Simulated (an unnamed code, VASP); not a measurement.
## CuF: VASP beside the unnamed code

Wanted: the spread between two codes on one cell, functional and k mesh. The cell is generated by rule, not measured, and may not be a known phase. The cell is taken from a series of runs on this material, whose earlier steps may have relaxed, scaled, displaced or heated it; both programs get it as it stands.

Program: the unnamed code. Level of theory: plane waves, with VASP 6.6.1 beside it; r2SCAN. Results are calculated unless marked as measured.

The structure was built from a prototype and need not be the compound's stable phase.

### 1. Set-up

Symmetry: P2_1/m, No. 11, monoclinic system. The conventional cell has a = 2.738 Å, b = 5.477 Å, c = 2.738 Å, α = 90.00°, β = 90.00°, γ = 90.00°. Cu has 4 F at 1.95 to 2.27 Å nearest. Nearest to F lie 4 Cu at 1.95 to 2.27 Å. Farther neighbours and most contacts between anions are not listed.

Coordinates:

```cif
data_structure
_symmetry_space_group_name_H-M 'P2_1/m'
_symmetry_Int_Tables_number 11
_cell_length_a 2.7385
_cell_length_b 5.4769
_cell_length_c 2.7385
_cell_angle_alpha 90.000
_cell_angle_beta 90.000
_cell_angle_gamma 90.000
_cell_volume 41.07
loop_
_atom_site_label
_atom_site_type_symbol
_atom_site_symmetry_multiplicity
_atom_site_Wyckoff_symbol
_atom_site_fract_x
_atom_site_fract_y
_atom_site_fract_z
_atom_site_occupancy
Cu1 Cu 2 a 0.00000 0.00000 0.00000 1
F1 F 2 e 0.41073 0.75000 0.29991 1
```

### 2. VASP: single point, r2SCAN, pair 1

A single point takes one fixed geometry, so differences don't come from the geometry; what else differs is listed under the comparison.

Lines of VASP's logs that name or quote its potential files are left out.

The input, INCAR:

```
SYSTEM = CuF
PREC = Accurate
ENCUT = 770
EDIFF = 1E-06
NELM = 120
ISMEAR = 1
SIGMA = 0.15
LREAL = .FALSE.
ALGO = Normal
METAGGA = R2SCAN
LASPH = .TRUE.
NBANDS = 32
LORBIT = 11
LWAVE = .FALSE.
LCHARG = .FALSE.
ISIF = 2
GGA_COMPAT = .FALSE.
EFERMI = MIDGAP
LMIXTAU = .TRUE.
KPAR = 2
```

The input, POSCAR:

```
CuF
1.0
    2.7384665451      0.0000000000      0.0000000000
    0.0000000000      2.7384665451      0.0000000000
    0.0000000000      0.0000000000      5.4769330902
Cu F
2 2
Direct
    0.0000000000      0.0000000000      0.0000000000
    0.0000000000      0.0000000000      0.5000000000
    0.4107292807      0.2999103564      0.2500000000
    0.5892707193      0.7000896436      0.7500000000
```

The input, KPOINTS:

```
Automatic mesh
0
Gamma
14 14 8
0 0 0
```

PAW data sets: Cu_sv_GW and F (PBE family, release 64).

Command:

```bash
mpirun -np 2 vasp_std
```

Numbers of over 12 decimals in the logs are rounded to 6 here.

What it wrote:

```text
[banner, memory and clock lines left out]
running    2 mpi-ranks, on    1 nodes
 distrk:  each k-point on    1 cores,    2 groups
 distr:  one band on    1 cores,    1 groups

 POSCAR found type information on POSCAR CuF
 POSCAR found :  2 types and       4 ions
|                                                                             |
|               ----> ADVICE to this user running VASP <----                  |
|                                                                             |
|     You enforced a specific xc type in the INCAR file but a different       |
|     [... a line on the potential file left out ...]
|     I HOPE YOU KNOW WHAT YOU ARE DOING!                                     |
|                                                                             |

 LDA part: xc-table for (None), standard interpolation
 POSCAR, INCAR and KPOINTS ok, starting setup
 FFT: planning ... GRIDC
 FFT: planning ... GRID_SOFT
 FFT: planning ... GRID
 WAVECAR not read
 entering main loop
       N       E                     dE             d eps       ncg     rms          rms(c)
DAV:   1     0.106548991891E+04    0.10655E+04   -0.40477E+04 49792   0.612E+03
DAV:   2     0.659043929390E+02   -0.99959E+03   -0.96652E+03 54568   0.152E+03
DAV:   3    -0.408592013002E+02   -0.10676E+03   -0.10552E+03 61736   0.521E+02
DAV:   4    -0.458993671934E+02   -0.50402E+01   -0.50371E+01 47880   0.916E+01
DAV:   5    -0.460750801650E+02   -0.17571E+00   -0.17569E+00 50504   0.185E+01    0.959E+00
DAV:   6    -0.395110529337E+02    0.65640E+01   -0.29440E+01 51648   0.264E+02    0.101E+01
DAV:   7    -0.330732223368E+02    0.64378E+01   -0.71879E+00 50712   0.154E+02    0.309E+00
DAV:   8    -0.317674955947E+02    0.13057E+01   -0.10346E+00 55232   0.419E+01    0.126E+00
DAV:   9    -0.316555104570E+02    0.11199E+00   -0.20900E-01 52032   0.159E+01    0.886E-01
DAV:  10    -0.318081813212E+02   -0.15267E+00   -0.23079E-01 54648   0.215E+01    0.614E-01
DAV:  11    -0.309680600655E+02    0.84012E+00   -0.17960E-01 44536   0.487E+00    0.386E-01
DAV:  12    -0.318200896991E+02   -0.85203E+00   -0.16090E-01 47384   0.553E+00    0.105E-01
DAV:  13    -0.318412781070E+02   -0.21188E-01   -0.10981E-02 49168   0.176E+00    0.116E-01
DAV:  14    -0.318424440933E+02   -0.11660E-02   -0.81943E-04 52336   0.604E-01    0.576E-02
DAV:  15    -0.318423827773E+02    0.61316E-04   -0.31816E-04 49416   0.331E-01    0.238E-02
DAV:  16    -0.318423188698E+02    0.63908E-04   -0.75112E-05 56472   0.226E-01    0.100E-02
DAV:  17    -0.318424288328E+02   -0.10996E-03   -0.64451E-05 46720   0.144E-01    0.132E-02
DAV:  18    -0.318424364176E+02   -0.75848E-05   -0.47549E-06 33696   0.110E-01    0.684E-03
DAV:  19    -0.318424347820E+02    0.16356E-05   -0.67146E-06 31024   0.472E-02    0.239E-03
DAV:  20    -0.318424356829E+02   -0.90094E-06   -0.48913E-07 20008   0.200E-02
   1 F= -.31842436E+02 E0= -.31843053E+02  d E =0.185118E-02
```

Hardware: 2 MPI ranks of Intel Xeon Platinum 8375C at 2.90GHz (Ice Lake), shared host.

From OUTCAR (step 2):

```text
ion  position               nearest neighbor table
   1  0.000  0.000  0.000-   3 1.95   4 1.95   4 2.27   3 2.27
   2  0.000  0.000  0.500-   3 1.95   4 1.95   4 2.27   3 2.27
   3  0.411  0.300  0.250-   1 1.95   2 1.95   1 2.27   2 2.27
   4  0.589  0.700  0.750-   1 1.95   2 1.95   1 2.27   2 2.27

  LATTYP: Found a simple tetragonal cell.
 ALAT       =     2.7384665451
 C/A-ratio  =     2.0000000000

 Subroutine GETGRP returns: Found  4 space group operations
 (whereof  2 operations were pure point group operations)

The static configuration has the point symmetry S_2 .
 The point group associated with its full space group is C_2h.

 Found    500 irreducible k-points:

   k-points           NKPTS =    500   k-points in BZ     NKDIM =    500   number of bands    NBANDS=     32

   dimension x,y,z NGX =    28 NGY =   28 NGZ =   50
   dimension x,y,z NGXF=    56 NGYF=   56 NGZF=  100

   ENCUT  =  770.0 eV  56.59 Ry    7.52 a.u.   6.20  6.20 12.39*2*pi/ulx,y,z

   NELECT =      52.0000    total number of electrons

 k-points in reciprocal lattice and weights: Automatic mesh
   0.00000000  0.00000000  0.00000000       0.001
   0.07142857  0.00000000  0.00000000       0.001
   0.00000000  0.07142857  0.00000000       0.001
   0.14285714  0.00000000  0.00000000       0.001
   0.00000000  0.14285714  0.00000000       0.001
   0.21428571  0.00000000  0.00000000       0.001
   0.00000000  0.21428571  0.00000000       0.001
   0.28571429  0.00000000  0.00000000       0.001
   0.00000000  0.28571429  0.00000000       0.001
[...]
-0.42857143  0.50000000  0.50000000       0.001
   0.50000000  0.50000000  0.50000000       0.001

 average (electrostatic) potential at core
       1 -95.8538       2 -95.8538       3 -80.0171       4 -80.0171

 E-fermi :   5.5315

 k-point     1 :       0.0000    0.0000    0.0000
  band No.  band energies     occupation
    ...
     22       4.2361      2.00000
     23       4.3763      2.00000
     24       4.4272      2.00000
     25       4.4791      2.00000
     26       4.7157      2.00000
     27       5.9197     -0.00155
     28       9.6677      0.00000
     29      10.7699      0.00000
     30      18.8390      0.00000
     31      21.1134      0.00000
    ...

 k-point     2 :       0.0714    0.0000    0.0000
  band No.  band energies     occupation
    ...
     22       4.2070      2.00000
     23       4.3635      2.00000
     24       4.4275      2.00000
     25       4.5108      2.00000
     26       4.7304      2.00000
     27       5.9300     -0.00112
     28       9.8814      0.00000
     29      10.7498      0.00000
     30      18.7149      0.00000
     31      20.8862      0.00000
    ...

 k-point     3 :       0.0000    0.0714    0.0000
  band No.  band energies     occupation
    ...
     22       4.2205      2.00000
     23       4.3719      2.00000
     24       4.4056      2.00000
     25       4.4670      2.00000
     26       4.7187      2.00000
     27       5.9345     -0.00097
     28       9.8773      0.00000
     29      10.7652      0.00000
     30      18.5620      0.00000
     31      20.6588      0.00000
    ...

  Total        3.2589450      1.6007310      3.1200916     -0.6911908      0.0000000      0.0000000
  in kB      127.1262672     62.4419736    121.7098179    -26.9622540      0.0000000      0.0000000
  external PRESSURE =     103.7593529 kB  Pullay stress =       0.0000000 kB

  energy-cutoff  :      770.00
  volume of cell :       41.07
      direct lattice vectors                 reciprocal lattice vectors
     2.738466545  0.000000000  0.000000000     0.365167872  0.000000000  0.000000000
     0.000000000  2.738466545  0.000000000     0.000000000  0.365167872  0.000000000
     0.000000000  0.000000000  5.476933090     0.000000000  0.000000000  0.182583936

 POSITION                                       TOTAL-FORCE (eV/Angst)
 -----------------------------------------------------------------------------------
      0.00000      0.00000      0.00000         0.000000     -0.000000      0.000000
      0.00000      0.00000      2.73847         0.000000     -0.000000      0.000000
      1.12477      0.82129      1.36923        -0.257354      0.187022     -0.000000
      1.61370      1.91717      4.10770         0.257354     -0.187022      0.000000
 -----------------------------------------------------------------------------------
    total drift:                               -0.000000     -0.000000      0.000000

  FREE ENERGIE OF THE ION-ELECTRON SYSTEM (eV)
  ---------------------------------------------------
  free  energy   TOTEN  =       -31.8424356829 eV

  energy  without entropy=      -31.8442868585  energy(sigma->0) =      -31.84305274

 total charge
# of ion       s       p       d       f       tot
--------------------------------------------------
    1        2.166   6.190   9.141   0.007  17.503
    2        2.166   6.190   9.141   0.007  17.503
    3        1.747   4.359   0.000   0.000   6.105
    4        1.747   4.359   0.000   0.000   6.105
--------------------------------------------------
tot          7.825  21.097  18.281   0.014  47.217

[... 3 further parts left out ...]
```

This run has no spin polarisation, so a moment on Cu, if there is one, isn't seen. Methfessel-Paxton smearing is not meant for a cell with a gap.

### 3. The unnamed code: single point, r2SCAN, pair 1

The unnamed code runs on its default PAW (the set named soft_2) files.

The same cell, functional, mesh and smearing now go to the unnamed code, which takes its cutoff from its data sets.

The input, input.yaml:

```yaml
crystal:
  lattice:
    - [2.7384665451, 0.0, 0.0]
    - [0.0, 2.7384665451, 0.0]
    - [0.0, 0.0, 5.4769330902]
  atoms:
    - { symbol: Cu, position: [0.0, 0.0, 0.0] }
    - { symbol: Cu, position: [0.0, 0.0, 0.5] }
    - { symbol: F, position: [0.4107292807, 0.2999103564, 0.25] }
    - { symbol: F, position: [0.5892707193, 0.7000896436, 0.75] }
kpoints:
  mp_grid: { grid: [14, 14, 8] }
hamiltonian:
  xc: r2scan
scf:
  occupations: { method: methfessel_paxton, width: 0.15 }
output:
  forces: true
  stress: true
  eigenvalues: true
```

Command:

```bash
dft run input.yaml --threads 4 --pin off --max-ram 7168MiB --backend cpu --events-out ev --progress --plain --runs-dir out
```

What it wrote:

```text
Engine: dft, aarch64-unknown-linux-gnu
Pseudopotentials: kind: paw
Pseudopotential: Cu, paw, valence charge 19, recommended cutoff 500 eV (meta_gga), Cu.paw
Pseudopotential: F, paw, valence charge 7, recommended cutoff 500 eV (meta_gga), F.paw
Functional definition: r2SCAN
  parameter k0 = 0.174
  parameter k1 = 0.065
  parameter a1 = 4.9479
  exchange = r2scan_x(k0 = k0, k1 = k1, a1 = a1)
  correlation = r2scan_c
Crystal: 4 atoms, lattice volume = 41.073 Å³
Basis set: ecut = 500 eV, 983 PW (Γ), exchange–correlation on 80×80×160 points (64 copies of the dense FFT grid, shifted against one another)
Bands: 32, of which v1, the nominal top of the filled ones, is band 26 counted from 1 (25 counted from 0)
Symmetry: 4 space group operations
Space group: P21/m (ITA 11), of the structure as read, at distance tolerance 3.5e-5 Å
k-points: 500 of 1568
Non-local potential: Cu, projectors of the file, l = 0: 3, l = 1: 2, l = 2: 3, l = 3: 1
Non-local potential: F, projectors of the file, l = 0: 2, l = 1: 2, l = 2: 1
PAW form: soft (Blöchl's): semilocal exchange-correlation on the pseudo side does not see the compensation charge
PAW frozen core: Cu, regenerated for the run's functional (the file was generated under x = pbe(κ = 0.804, μ = 0.219515), c = pbe(β = 0.066725))
PAW frozen core: F, regenerated for the run's functional (the file was generated under x = pbe(κ = 0.804, μ = 0.219515), c = pbe(β = 0.066725))
PAW one-centre angular grid: Cu, 590 points (default); XC on 160 Gauss nodes
PAW one-centre angular grid: F, 302 points (default); XC on 160 Gauss nodes
Initial density: superposition of atomic densities (neutral atoms: chi_scale 0, normalization atom), corrected by the library's trained network
Initial wavefunctions: pseudopotential atomic-orbital guess
Functional: x = r2scan, c = r2scan; τ floored in thin density (d = 2e-4 eV/Å³)
SCF iter   1: F=—  HF=-14880.061539 eV  |F-HF|=—  |Δ(HF+E_count)|=         —  Δρ=3.77e-2  dr2=3.22e-1  dr2_τ=5.37e-2  ethr=1.77e-3  ⟨swp⟩=5.0  Hψ=54994  notcnv=0  defer=8
preconditioner: auto → none  [insulator: Δε(μ)=0.459 eV  Ē_g=14.474 eV  σ=0.150 eV  W_gap=1.05  n_scr=16 (ndim 8)  ℏωp=34.8 eV  f_vac=0.000  D(μ)=-0.02/eV (n_scr^D=0)  ε∞_Penn≈6.8]
SCF iter   2: F=—  HF=-14880.114850 eV  |F-HF|=—  |Δ(HF+E_count)|=   5.33e-2  S|Δr|=    0.00e0  Δρ=3.57e-2  dr2=3.03e-1  dr2_τ=4.13e-3  ethr=6.19e-4  ⟨swp⟩=2.2  Hψ=34110  notcnv=0  defer=709
SCF iter   3: F=—  HF=-14880.028879 eV  |F-HF|=—  |Δ(HF+E_count)|=   8.60e-2  S|Δr|=    0.00e0  Δρ=9.57e-3  dr2=1.87e-2  dr2_τ=7.22e-4  ethr=5.82e-4  ⟨swp⟩=2.0  Hψ=23410  notcnv=0  defer=708
SCF iter   4: F=—  HF=-14880.026675 eV  |F-HF|=—  |Δ(HF+E_count)|=   2.20e-3  S|Δr|=    0.00e0  Δρ=2.27e-3  dr2=1.31e-3  dr2_τ=1.36e-4  ethr=3.59e-5  ⟨swp⟩=1.3  Hψ=19850  notcnv=0  defer=206
automatic band count: iteration 4 solves 31 bands in place of 32: the levels show a gap, and the empty bands left out lie too high to hold charge; the band table lists the bands solved (type scf.n_extra_bands for more)
SCF iter   5: F=—  HF=-14880.026454 eV  |F-HF|=—  |Δ(HF+E_count)|=   2.21e-4  S|Δr|=    0.00e0  Δρ=2.18e-4  dr2=7.29e-6  dr2_τ=1.44e-6  ethr=2.52e-6  ⟨swp⟩=2.4  Hψ=21849  notcnv=0  defer=206
SCF iter   6: F=—  HF=-14880.026452 eV  |F-HF|=—  |Δ(HF+E_count)|=   1.52e-6  S|Δr|=    0.00e0  Δρ=1.06e-4  dr2=2.87e-6  dr2_τ=1.54e-7  ethr=1.40e-8  ⟨swp⟩=2.0  Hψ=24038  notcnv=0  defer=206
SCF iter   7: F=-14880.026452 eV  HF=-14880.026452 eV  |F-HF|=1.82e-8  |Δ(HF+E_count)|=   3.65e-7  S|Δr|=    0.00e0  Δρ=1.57e-5  dr2=5.96e-8  dr2_τ=5.40e-9  ethr=1.92e-10  ⟨swp⟩=5.8  Hψ=70330  notcnv=0
SCF 1 converged in 7 iterations: F = -14880.026452 eV  dr2 = 5.96e-8
  greatest PAW one-centre occupation: 1.000 electrons in one spin orbital (limit 2), on the Cu atom at site 1 (counted from 0), in its partial waves of l = 1
SCF converged after 7 iterations
Stability not checked: this state was not tested for a lower state beside it, because cold or Methfessel-Paxton smearing, or corrected tetrahedra, fill the levels in a way that the test cannot read (fill_not_monotonic; see scf.lower_state_search)
Free energy (F): -14880.026452 eV
Harris-Foulkes:  -14880.026452 eV  (|F-HF|=1.82e-8)
Internal energy: -14880.027022 eV  (E = F + TS)
E sigma→0 (E₀):  -14880.026595 eV
Entropy (-TS):   0.000570 eV (0.142 meV/atom)
Fermi energy:    12.217611 eV
Step filling:    the computed levels leave a gap of 0.3988 eV = 2.7 smearing widths at the electron count; against every level under it full and every level over it empty, smearing changes F+E_penalty+E_count by +0.089 meV and its σ→0 estimate by -0.054 meV
--- Per-component energies (eV) ---
  E_band       = -909.807165
  E_kinetic    = 1019.503585
  E_local      = -10018.270237  (includes V_loc(G=0)·N_el)
  E_nonlocal   = 980.125833
  E_hartree    = 4367.766930
  E_xc         = -320.867263
  E_vxc        = -471.758830  (∫ρ·V_xc dr)
  E_paw        = -3798.294721  (= ΣΔE_a)
  E_vpaw       = -1187.696435  (= ΣTr[D̂ρ^β])
  E_aug_tail   = 0.002509  (compensation charges beyond the density's cutoff)
  E_vtau       = 32.768459  (kinetic-family band-sum trace: ∫τ·v_τ [+ j·A + Jᵃ·Aᵃ] dr)
  E_ewald      = -7109.328659
  E_core_change = -0.664999  (= ΣΔE_core)
  E_smearing   = 0.000570  (= −TS)
  E_closure    = 0.000000  (closes the sum)
  Σ components = -14880.026452   (vs F -14880.026452, Δ=0.00e0)
--- Forces (eV/Å), atoms counted from 1 ---
  atom   1  Cu    -0.00000000    -0.00000000    -0.00000000
  atom   2  Cu    -0.00000000    -0.00000000     0.00000000
  atom   3  F     -0.27660418     0.18331838     0.00000000
  atom   4  F      0.27660418    -0.18331838     0.00000000
  max |Σ_I F_I| component: 2.78e-17 eV/Å
--- Stress (GPa, compression-positive) ---
       14.926596      -2.794093       0.000000
       -2.794104       8.480798       0.000000
        0.000000       0.000000      14.204410
  P = ⅓ Tr σ = 12.5373 GPa (125.373 kbar)
--- Band table (eV; the first three rows and the last of 500) ---
  k-point 0: bands = [... 22 lower, 10.8560, 10.9090, 10.9607, 11.1946, 12.4046, 16.1809, 17.2488, 25.3591, ... 1 higher]
  k-point 1: bands = [... 22 lower, 10.8462, 10.9049, 10.9738, 11.1313, 12.4388, 15.6282, 17.8963, 25.4489, ... 1 higher]
  k-point 2: bands = [... 22 lower, 10.8050, 10.8806, 10.9982, 11.0072, 12.5747, 14.8259, 18.9803, 24.5081, ... 1 higher]
  k-point 499: bands = [... 22 lower, 11.2440, 11.2440, 11.6612, 11.6612, 17.2341, 17.2341, 20.3461, 20.3461, ... 1 higher]
```

It took 16 s on 4 threads of Arm Neoverse V1, shared host.

In the SCF lines HF is the Harris–Foulkes energy and dr2 the Hartree energy of the density residual, in eV; the loop may stop once dr2 is under the threshold and the program's other checks hold. Hψ counts applications of the Hamiltonian.

The run ends at a pressure of 12.54 GPa, with forces up to 0.33 eV/Å.

### 4. Side by side

Known differences besides the potentials themselves: VASP keeps PBE cores, the unnamed code makes them for the functional; VASP's data sets are picked here by the valence electrons of the unnamed code's; the cutoff is 500 eV in the unnamed code and 770 eV in VASP. Total energies have different zeros and are not compared.

Compared:

```tsv
quantity	unnamed code	VASP	difference
pressure (GPa)	12.54	10.38	+2.16
gap on the k mesh (eV)	0.399	0.397	+0.002
```

Forces (eV/Å; atoms numbered as in POSCAR):

```tsv
atom	unnamed code x, y, z	VASP x, y, z
Cu1	0.000, 0.000, 0.000	0.000, 0.000, 0.000
Cu2	0.000, 0.000, 0.000	0.000, 0.000, 0.000
F3	-0.277, 0.183, 0.000	-0.257, 0.187, 0.000
F4	0.277, -0.183, 0.000	0.257, -0.187, 0.000
```

The forces differ by 8.0 meV/Å r.m.s., which is 6.2 % of the r.m.s. force of 0.130 eV/Å (both taken over all components). A gap on the mesh is an upper bound, since the band edges may lie between its points.

(Continued in part 2 of 2.)

[Lines on the potential files, build, host, timing and source positions are cut from VASP's logs without a mark.]

[Logs are printed without paths, hosts, clocks, repeated set-up lines and the standing remarks that a program may print on its own settings, such as how far it seeks lower states.]

[Hosts, paths, dates, database ids (printed as entryN), source tags and the programs' standing remarks are cut or masked in the printed files.]

[VASP runs that did not converge can be left out without a line of their own.]
